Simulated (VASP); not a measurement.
Computed with PBEsol GGA with spin-orbit coupling, VASP's PBE PAW potentials (set 64) (plane waves; VASP).

The input files of a VASP run:

File POSCAR:
```
Tl2Rh3S2
1
    2.8478850000     1.6442270000     4.6982070000
   -2.8478850000     1.6442270000     4.6982070000
    0.0000000000    -3.2884540000     4.6982070000
Tl Rh S
2 3 2
Direct
  0.0000000000   0.0000000000   0.0000000000
  0.5000000000   0.5000000000   0.5000000000
  0.5000000000   0.0000000000   0.0000000000
  0.0000000000   0.5000000000   0.0000000000
  0.0000000000   0.0000000000   0.5000000000
  0.7197170000   0.7197170000   0.7197170000
  0.2802830000   0.2802830000   0.2802830000
```

File KPOINTS:
```
Automatic mesh
0
Gamma
5 5 5
0 0 0
```

**INCAR**
```
SYSTEM = Tl2Rh3S2
PREC = Accurate; ENCUT = 300; LREAL = .FALSE.
LASPH = .TRUE.
EDIFF = 1E-6; NELM = 100; ALGO = Normal
LMAXMIX = 4
ISMEAR = -1; SIGMA = 0.1
GGA = PS; GGA_COMPAT = .FALSE.
MAGMOM = 21*0.0; LSORBIT = .TRUE.; LNONCOLLINEAR = .TRUE.
ISIF = 2
LWAVE = .FALSE.; LCHARG = .FALSE.; LORBIT = 11
```

POTCAR, in this order: Tl_d Rh_pv S (PBE.64 set). Program: vasp_ncl.

What will the output report for the number of irreducible k-points (NKPTS), largest plane-wave count, number of space-group operations, FFT grid (NGX, NGY, NGZ)?

- number of irreducible k-points (NKPTS) = 19
- largest plane-wave count = 3140
- number of space-group operations = 12
- FFT grid (NGX, NGY, NGZ) = 32 × 32 × 32

The structure comes from a computed database's Tl2Rh3S2 entry (R-3m); how it stands against other phases isn't given here. The cell was not relaxed at this level. The run is one of a series of settings (GGA_COMPAT = .FALSE., LNONCOLLINEAR = .TRUE., LSORBIT = .TRUE., MAGMOM = 0.0 0.0 0.0 0.0 0.0 0.0 0.0 0.0 0.0 0.0 0.0 0.0 0.0 0.0 0.0 0.0 0.0 0.0 0.0 0.0 0.0, program vasp_ncl against the base run), some of them coarse on purpose.
